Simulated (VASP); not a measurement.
## A slab model of F-CC-F chair under graphene, AA'

Wanted: how F-CC-F chair under graphene, AA' relaxes, and what it costs to take an electron out.

Method: PBE with D3(BJ); plane waves and PAW (F, C), in VASP 6.6.1.

Most raw output is cut from this account.

## Step 1: The structure

The cell holds 6 atoms: 2 F and 4 C. Cell: a = 2.487 Å, b = 2.487 Å, c = 24.192 Å, α = 90.0°, β = 90.0°, γ = 120.0°. Vacuum lies along c.

## Step 2: Surface relaxation

The sheet's cell relaxes in its plane with the atoms, while the vacuum is kept.

Contents of INCAR:

```
SYSTEM = C2F
PREC = Normal
ENCUT = 520
EDIFF = 1E-05
NELM = 120
ISMEAR = -1
SIGMA = 0.05
LREAL = .FALSE.
ALGO = Fast
GGA = PE
IVDW = 12
NBANDS = 21
LORBIT = 11
LWAVE = .FALSE.
LCHARG = .FALSE.
KPAR = 2
IBRION = 2
NSW = 40
ISIF = 3
EDIFFG = -0.02
POTIM = 0.4
IDIPOL = 3
LDIPOL = .TRUE.
DIPOL = 0.5 0.5 0.501
LATTICE_CONSTRAINTS = .TRUE. .TRUE. .FALSE.
```

Contents of POSCAR:

```
C2F
1.0
    2.4875000000      0.0000000000      0.0000000000
   -1.2437500000      2.1542381919      0.0000000000
    0.0000000000      0.0000000000     24.1916666667
F C
2 4
Direct
    0.6666666667      0.3333333333      0.3720289356
    0.3333333333      0.6666666667      0.5029280055
    0.6666666667      0.3333333333      0.4270065450
    0.3333333333      0.6666666667      0.4479503961
    0.6666666667      0.3333333333      0.6279710644
    0.0000000000      0.0000000000      0.6279710644
```

Contents of KPOINTS:

```
Automatic mesh
0
Gamma
18 18 1
0 0 0
```

Potentials, in the order of the species: F and C (PBE family, release 64).

Run with:

```bash
> mpirun -np 2 vasp_std
```

Elapsed: 2.6 min, on 2 MPI ranks of Intel Xeon 6975P-C (Granite Rapids), shared host; peak memory 0.44 GiB; 4.9 min of CPU time.

The run keeps the 6 symmetry operations of its start, so it cannot find a distortion of lower symmetry.

Relaxation path (22 of 34):

| step | energy less that of the first step (eV) | largest force (eV/Å) | pressure (GPa) | volume (Å³) |
| --- | --- | --- | --- | --- |
| 1 | 0.0000 | 2.2040 | 5.50 | 129.64 |
| 3 | -0.1327 | 0.9196 | 1.55 | 132.05 |
| 4 | -0.1432 | 0.6022 | -1.15 | 134.77 |
| 6 | -0.1547 | 0.0891 | 0.08 | 133.35 |
| 7 | -0.1548 | 0.0474 | 0.04 | 133.42 |
| 9 | -0.1548 | 0.0213 | 0.05 | 133.36 |
| 10 | -0.1549 | 0.0319 | 0.00 | 133.38 |
| 12 | -0.1549 | 0.0467 | -0.07 | 133.43 |
| 14 | -0.1552 | 0.0561 | -0.04 | 133.43 |
| 15 | -0.1553 | 0.1129 | 0.00 | 133.43 |
| 17 | -0.1554 | 0.1364 | 0.02 | 133.43 |
| 18 | -0.1555 | 0.1295 | 0.02 | 133.42 |
| 20 | -0.1559 | 0.0813 | 0.06 | 133.40 |
| 21 | -0.1562 | 0.0731 | 0.11 | 133.36 |
| 23 | -0.1563 | 0.0956 | 0.16 | 133.33 |
| 25 | -0.1564 | 0.1008 | 0.18 | 133.32 |
| 26 | -0.1566 | 0.0769 | 0.13 | 133.34 |
| 28 | -0.1569 | 0.1257 | -0.28 | 133.53 |
| 29 | -0.1572 | 0.0876 | -0.09 | 133.44 |
| 31 | -0.1573 | 0.0936 | -0.13 | 133.46 |
| 32 | -0.1574 | 0.0691 | -0.10 | 133.44 |
| 34 | -0.1574 | 0.0189 | -0.11 | 133.44 |

| cell as run | before | after | change |
| --- | --- | --- | --- |
| a (Å) | 2.487 | 2.524 | +1.5 % |
| b (Å) | 2.487 | 2.524 | +1.5 % |

The atoms that moved most (Å, along periodic axes as changes of fractional coordinates times the final cell, across vacuum about the mean position):

| atom | dx | dy | dz | length |
| --- | --- | --- | --- | --- |
| C6 | 0.000 | 0.000 | 0.097 | 0.097 |
| C5 | 0.000 | 0.000 | 0.097 | 0.097 |
| F1 | 0.000 | 0.000 | -0.095 | 0.095 |
| C4 | 0.000 | 0.000 | -0.056 | 0.056 |
| C3 | 0.000 | 0.000 | -0.041 | 0.041 |

The relaxed structure:

```
F C
1.0
     2.52379    0.00000    0.00000
    -1.26189    2.18566    0.00000
     0.00000    0.00000   24.19167
F C
2 4
Direct
  0.66667 0.33333 0.36812
  0.33333 0.66667 0.50284
  0.66667 0.33333 0.42530
  0.33333 0.66667 0.44562
  0.66667 0.33333 0.63199
  0.00000 0.00000 0.63199
```

This step gave:

```
electronic cycles       : 187
electrons               : 30
free energy (TOTEN)     : -44.02 eV
energy at zero smearing : -44.02 eV
Fermi energy            : -0.9577 eV
metallic                : yes
dipole moment           : 0, 0, -0.009897 e·Å
```

The run ended after 34 ionic steps, 0.157 eV below its first step, once forces and stress met EDIFFG = -0.02.

## Step 3: Potential and states of the slab

A static run writes the electrostatic potential without exchange and correlation (LVHAR), which is flat in the vacuum and gives the level to count from. The dipole correction cancels the field that unlike faces would set up across the vacuum.

Contents of INCAR:

```
SYSTEM = C2F
PREC = Normal
ENCUT = 520
EDIFF = 1E-06
NELM = 120
ISMEAR = -1
SIGMA = 0.05
LREAL = .FALSE.
ALGO = Fast
GGA = PE
IVDW = 12
NBANDS = 31
LORBIT = 11
LWAVE = .FALSE.
LCHARG = .TRUE.
IDIPOL = 3
LDIPOL = .TRUE.
DIPOL = 0.5 0.5 0.501
LVHAR = .TRUE.
LVACPOTAV = .TRUE.
LELF = .TRUE.
NEDOS = 1500
```

Contents of POSCAR:

```
C2F
1.0
    2.5237872534      0.0000000000      0.0000000000
   -1.2618936267      2.1856638752      0.0000000000
    0.0000000000      0.0000000000     24.1916666667
F C
2 4
Direct
    0.6666666667      0.3333333333      0.3681197779
    0.3333333333      0.6666666667      0.5028427616
    0.6666666667      0.3333333333      0.4252976172
    0.3333333333      0.6666666667      0.4456184115
    0.6666666667      0.3333333333      0.6319885776
    0.0000000000      0.0000000000      0.6319888652
```

KPOINTS is that of step 2.

Run with:

```bash
> mpirun -np 2 vasp_std
```

Wall time 32 s (2 MPI ranks); peak memory 0.39 GiB; 59 s of CPU time.

This step gave:

* electronic cycles: 22
* free energy (TOTEN): -44.03 eV
* energy at zero smearing: -44.03 eV
* DOS at the Fermi level: 0.1362 states/eV/cell
* dipole moment: 0, 0, -0.009957 e·Å
* vacuum levels: 3.537, 3.864 eV
* work functions of the upper and lower face: 4.495, 4.822 eV

The density of states has structure finer than the step of the table below, so its rows give means over 1 eV, whole bins alone (the curve runs from -12.0 to 7.92 eV). Peaks (eV: height): total -10.0: 3.81, -7.0: 4.68, -6.4: 4.64, 7.1: 4.21; F s -11.8: 0.138, -10.9: 0.176, -10.0: 0.0863, 5.9: 0.0685; F p -10.0: 1.74, -7.7: 1.66, -7.0: 2.73, -6.4: 2.73; C s -11.8: 0.483, -11.1: 0.268, 5.9: 0.390, 7.1: 0.583; C p -10.0: 0.893, -9.2: 0.976, -5.9: 1.08, -4.6: 0.945.

Means over bins of 0.069 eV. The density of states by energy, zero at the Fermi level; means over each step; values in states/eV/cell:

| energy (eV) | total | F s | F p | C s | C p |
| --- | --- | --- | --- | --- | --- |
| -11 | 1.80 | 0.0741 | 0.615 | 0.164 | 0.491 |
| -10 | 2.46 | 0.0514 | 1.05 | 0.0985 | 0.649 |
| -9 | 1.85 | 0.00898 | 0.587 | 0.0967 | 0.682 |
| -8 | 1.85 | 0.00252 | 0.802 | 0.0724 | 0.496 |
| -7 | 3.33 | 0.00893 | 1.81 | 0.103 | 0.593 |
| -6 | 3.36 | 0.00347 | 1.80 | 0.0591 | 0.732 |
| -5 | 1.83 | 0.00138 | 0.698 | 0.0341 | 0.628 |
| -4 | 1.47 | 5.7e-4 | 0.518 | 0.0119 | 0.565 |
| -3 | 0.708 | 1.1e-4 | 0.0928 | 0.00124 | 0.357 |
| -2 | 0.479 | 3.0e-5 | 5.3e-4 | 0 | 0.237 |
| -1 | 0.123 | 0 | 7.6e-5 | 0 | 0.0626 |
| 0 | 0.107 | 0.00497 | 0.0190 | 1.2e-4 | 0.0316 |
| 1 | 0.414 | 0.0149 | 0.0698 | 9.2e-4 | 0.137 |
| 2 | 1.01 | 0.0206 | 0.122 | 0.00817 | 0.376 |
| 3 | 0.859 | 0.0177 | 0.110 | 0.0119 | 0.314 |
| 4 | 0.675 | 0.0114 | 0.0719 | 0.01000 | 0.210 |
| 5 | 1.65 | 0.0161 | 0.0890 | 0.0921 | 0.439 |
| 6 | 2.80 | 0.0473 | 0.263 | 0.309 | 0.561 |
| 7 | 2.81 | 0.0360 | 0.0962 | 0.273 | 0.551 |

The planar average of the electrostatic potential oscillates, so the rows of the table below give means over windows of 1 Å about each position, cut where the curve ends. Its maxima inside the range that stand out by 2 % of the span (Å: eV): 9.5: -3.45, 11.6: -3.50, 13.4: 4.36. Its minima: 9.0: -8.27, 10.5: -21.7, 12.1: -8.31, 15.4: -20.1.

Zero at the Fermi level. Planar average of the electrostatic potential against height; means over each step:

| height (Å) | planar average of the electrostatic potential (eV) |
| --- | --- |
| 0 | 4.78 |
| 1 | 4.82 |
| 2 | 4.82 |
| 3 | 4.82 |
| 4 | 4.82 |
| 5 | 4.82 |
| 6 | 4.82 |
| 7 | 4.81 |
| 8 | 3.49 |
| 9 | -6.04 |
| 10 | -12.3 |
| 11 | -13.5 |
| 12 | -6.18 |
| 13 | 2.79 |
| 14 | 3.13 |
| 15 | -13.9 |
| 16 | -4.68 |
| 17 | 4.17 |
| 18 | 4.49 |
| 19 | 4.50 |
| 20 | 4.50 |
| 21 | 4.50 |
| 22 | 4.50 |
| 23 | 4.50 |
| 24 | 4.51 |

Density of states in the PAW spheres, an atom over height of the layer and energy from the Fermi level.

Values in states/eV, 22 rows by 5 columns, each cell a mean:
```
0.03 0.02 0.02 0.03 0.00
0.01 0.01 0.01 0.01 0.01
0.00 0.00 0.00 0.00 0.00
0.00 0.00 0.00 0.00 0.05
0.00 0.00 0.00 0.00 0.03
0.00 0.00 0.00 0.00 0.09
0.00 0.00 0.00 0.00 0.07
0.00 0.00 0.00 0.00 0.15
0.01 0.01 0.01 0.01 0.08
0.07 0.06 0.07 0.07 0.17
0.13 0.09 0.10 0.13 0.17
0.20 0.11 0.11 0.19 0.21
0.39 0.15 0.16 0.37 0.16
0.43 0.14 0.14 0.40 0.24
0.35 0.09 0.09 0.33 0.21
0.35 0.07 0.07 0.32 0.24
0.79 0.07 0.07 0.77 0.32
1.18 0.08 0.08 1.19 0.33
0.96 0.09 0.09 0.95 0.29
1.12 0.16 0.16 1.12 0.22
0.60 0.14 0.14 0.63 0.14
0.63 0.16 0.16 0.67 0.24
```
Columns: height of the layer (Å) from 8.9 to 15.3 (not evenly spaced); rows upwards: energy from the Fermi level (eV) from -7.9 to 0.5.

Electrostatic potential energy in the ca plane at fractional y = 0.333, with atoms of F and C within 0.2 Å of it. With pseudopotentials it is smooth inside the atoms' cores, unlike the true potential.

Values in eV, 5 rows by 16 columns, each cell a mean:
```
  4   4   4   4   4   4   2 -23 -25 -16   0   3   2 -22 -10   3
  4   4   4   4   4   4  -1 -44 -34 -24   1   3   2 -27 -19   3
  4   4   4   4   4   4   2 -21 -23 -15   0   3   2 -21  -9   3
  4   4   4   4   4   4   4   1  -5 -10  -3   2   3  -6  -2   3
  4   4   4   4   4   4   4   1  -5  -9  -3   2   3  -6  -2   3
```
Columns run along c (16.0 Å, from fractional 0.07 to 0.73 of the cell; values clipped at the 3rd and 97th percentile), rows up along a (2.5 Å). Atoms in or near the plane, at fractional coordinates: F at (0.37, 0.67), C at (0.43, 0.67), C at (0.63, 0.67).

Valence density in the ca plane at fractional y = 0.333, with atoms of F and C within 0.2 Å of it. It is the smooth field of the valence electrons, not physical close to the nuclei.

Ten steps, logarithmic in the rise over the least value, from '0' (0 e/Å³) to '9' (12 e/Å³), each cell a mean:
```
00000000000000000025654455322210001245542100
00000000000000000037985555311100001245542100
00000000000000000138986555311000001245542100
00000000000000000036875555321110001245542100
00000000000000000014553455322221000235542000
00000000000000000001222244333431000134431000
00000000000000000001111234334431000134431000
00000000000000000002322344323331000234432000
```
Columns run along c (16.0 Å, from fractional 0.07 to 0.73 of the cell), rows up along a (2.5 Å). Atoms in or near the plane, at fractional coordinates: F at (0.37, 0.67), C at (0.43, 0.67), C at (0.63, 0.67).

ELF in the ca plane at fractional y = 0.333, with atoms of F and C within 0.2 Å of it. It is the smooth field of the valence electrons, not physical close to the nuclei.

Ten even steps from '0' (0.00) to '9' (0.84), each cell a mean:
```
00000000000000001369984699611331002589987422
00000000000000002479887436510000003675477532
00000000000000002379779304410000003672157521
00000000000000002379987557510100002686577521
00000000000000000358973599612552002589986412
00000000000000000113421378525884001367875210
00000000000000000000000267536985001356664200
00000000000000000124531488524874001468875310
```
Columns run along c (16.0 Å, from fractional 0.07 to 0.73 of the cell), rows up along a (2.5 Å). Atoms in or near the plane, at fractional coordinates: F at (0.37, 0.67), C at (0.43, 0.67), C at (0.63, 0.67).

The map of layer states is cut here 0.5 eV above the Fermi level, so it leaves out the states above that.

The vacuum level lies 4.49 eV above the Fermi level at the upper face; the two faces differ by 0.33 eV, the step that the slab's dipole of -0.010 e·Å makes.

The program found no field-free point at its default tolerance, but its printed level agrees with the flat part of the planar average.

On this mesh the fine structure of the density of states is sampling noise, and high empty states may be cut by the number of bands.

## Step 4: The slab in a field, field -0.1

A field across the slab, with the atoms held, gives the electronic response: the dipole changes linearly with the field, and the energy has a linear term from the slab's own dipole and a quadratic one from its polarisability.

Contents of INCAR:

```
SYSTEM = C2F
PREC = Normal
ENCUT = 520
EDIFF = 1E-06
NELM = 120
ISMEAR = -1
SIGMA = 0.05
LREAL = .FALSE.
ALGO = Fast
GGA = PE
IVDW = 12
NBANDS = 21
LORBIT = 11
LWAVE = .FALSE.
LCHARG = .FALSE.
KPAR = 2
IDIPOL = 3
LDIPOL = .TRUE.
DIPOL = 0.5 0.5 0.501
EFIELD = -0.1
LVHAR = .TRUE.
```

POSCAR is that of step 3.

KPOINTS is that of step 3.

Run with:

```bash
> mpirun -np 2 vasp_std
```

It took 18 s on 2 MPI ranks; peak memory 0.43 GiB; 34 s of CPU time.

This step gave:

```yaml
fermi_energy: -0.9257 eV
dipole_moment: 0, 0, -0.03170 e·Å
```

The planar average of the electrostatic potential oscillates, so the rows of the table below give means over windows of 1 Å about each position, cut where the curve ends. Its maxima inside the range that stand out by 2 % of the span (Å: eV): 7.3: 4.63, 9.5: -3.49, 11.6: -3.51, 13.4: 4.37. Its minima: 0.3: 3.96, 9.0: -8.32, 10.5: -21.7, 12.1: -8.33, 15.4: -20.1.

Zero at the Fermi level. Planar average of the electrostatic potential against height; means over each step:

| height (Å) | planar average of the electrostatic potential (eV) |
| --- | --- |
| 0 | 4.13 |
| 1 | 4.03 |
| 2 | 4.13 |
| 3 | 4.23 |
| 4 | 4.33 |
| 5 | 4.43 |
| 6 | 4.53 |
| 7 | 4.61 |
| 8 | 3.38 |
| 9 | -6.10 |
| 10 | -12.3 |
| 11 | -13.6 |
| 12 | -6.19 |
| 13 | 2.78 |
| 14 | 3.14 |
| 15 | -13.9 |
| 16 | -4.64 |
| 17 | 4.27 |
| 18 | 4.68 |
| 19 | 4.79 |
| 20 | 4.89 |
| 21 | 4.99 |
| 22 | 5.09 |
| 23 | 5.19 |
| 24 | 5.20 |

Force by atom:

| atom | x (eV/Å) | y (eV/Å) | z (eV/Å) | size |
| --- | --- | --- | --- | --- |
| F1 | 0.0000 | 0.0000 | -0.0160 | 0.0160 |
| F2 | 0.0000 | 0.0000 | -0.0210 | 0.0210 |
| C3 | 0.0000 | 0.0000 | 0.0553 | 0.0553 |
| C4 | 0.0000 | 0.0000 | -0.0207 | 0.0207 |
| C5 | 0.0000 | 0.0000 | 0.0011 | 0.0011 |
| C6 | 0.0000 | 0.0000 | 0.0012 | 0.0012 |

VASP counts the dipole in electrons times Å, so a positive number points the physical dipole along −c. A positive EFIELD is likewise a physical field along −c.

Energy at zero smearing: -44.02767 eV.

## Step 5: The slab in a field, field 0.1

INCAR: that of step 4 with these lines changed.

```diff
@@ -19,3 +19,3 @@
 DIPOL = 0.5 0.5 0.501
-EFIELD = -0.1
+EFIELD = 0.1
 LVHAR = .TRUE.
```

POSCAR is that of step 4.

KPOINTS is that of step 4.

Run with:

```bash
> mpirun -np 2 vasp_std
```

The job ended after 19 s (2 MPI ranks; peak memory 0.43 GiB; 35 s of CPU time).

Numbers from this step:

* Fermi energy: -0.9987 eV
* dipole moment: 0, 0, 0.01170 e·Å

The planar average of the electrostatic potential oscillates, so the rows of the table below give means over windows of 1 Å about each position, cut where the curve ends. Its maxima inside the range that stand out by 2 % of the span (Å: eV): 0.3: 5.70, 9.5: -3.39, 11.6: -3.47, 13.4: 4.37, 17.6: 4.33. Its minima: 9.0: -8.20, 10.5: -21.6, 12.1: -8.29, 15.4: -20.1, 23.8: 3.73.

Zero at the Fermi level. The planar average of the electrostatic potential by height; means over each step:

height (Å), planar average of the electrostatic potential (eV) and a bar from the least value:
```
        0        5.4 ##############################
        1        5.6 ##############################
        2        5.5 ##############################
        3        5.4 ##############################
        4        5.3 ##############################
        5        5.2 #############################
        6        5.1 #############################
        7        5.0 #############################
        8        3.6 ###########################
        9       -6.0 ############
       10      -12.3 ##
       11      -13.5 #
       12       -6.2 ############
       13        2.8 ##########################
       14        3.1 ##########################
       15      -13.9 
       16       -4.7 ##############
       17        4.1 ############################
       18        4.3 ############################
       19        4.2 ############################
       20        4.1 ############################
       21        4.0 ############################
       22        3.9 ###########################
       23        3.8 ###########################
       24        3.8 ###########################
```

Force by atom:

| atom | x (eV/Å) | y (eV/Å) | z (eV/Å) | size |
| --- | --- | --- | --- | --- |
| F1 | 0.0000 | 0.0000 | 0.0506 | 0.0506 |
| F2 | 0.0000 | 0.0000 | -0.0172 | 0.0172 |
| C3 | 0.0000 | 0.0000 | -0.0285 | 0.0285 |
| C4 | 0.0000 | 0.0000 | -0.0067 | 0.0067 |
| C5 | 0.0000 | 0.0000 | 0.0008 | 0.0008 |
| C6 | 0.0000 | 0.0000 | 0.0009 | 0.0009 |

Energy at zero smearing: -44.02572 eV.

## Step 6: Putting the energies together

This step: slab, PBE + D3(BJ); plane waves and PAW (VASP 6.6.1).

No new run; the numbers come from the runs before.

Numbers from this step:

```
polarisability per area of the slab or monolayer : 0.5666 Å
```

VASP counts both for electrons: a positive EFIELD is a field along -c, and a positive dipole, in electrons times A, points along -c. Field, by row:

| EFIELD (eV/Å) | dipole along z (e Å) | energy change (eV) |
| --- | --- | --- |
| -0.1 | -0.0317 | -0.002075 |
| 0 | -0.009957 | 0 |
| 0.1 | 0.0117 | -1.25e-4 |

The polarisability is the slope of the dipole against the field, as a volume for each unit of area.

## Step 7: Outcome

* work function of the clean slab: 4.49 eV
* polarisability per area of the slab or monolayer: 0.567 Å

In words: The work function is 4.49 eV at the upper face and 4.82 eV at the lower. The atom that ends on top (C) moved outwards by 0.10 Å, counted from the mean of all atoms.

[Lines on the potential files, build, host, timing and source positions are cut from VASP's logs without a mark.]

[Logs are printed without paths, hosts, clocks, repeated set-up lines and the standing remarks that a program may print on its own settings, such as how far it seeks lower states.]

[Hosts, paths, dates, database ids (printed as entryN), source tags and the programs' standing remarks are cut or masked in the printed files.]

[Runs that stopped without an error message from VASP are left out.]

[In band tables of VASP the shares of atoms and orbitals are scaled to a sum of 1 inside the atoms' spheres.]
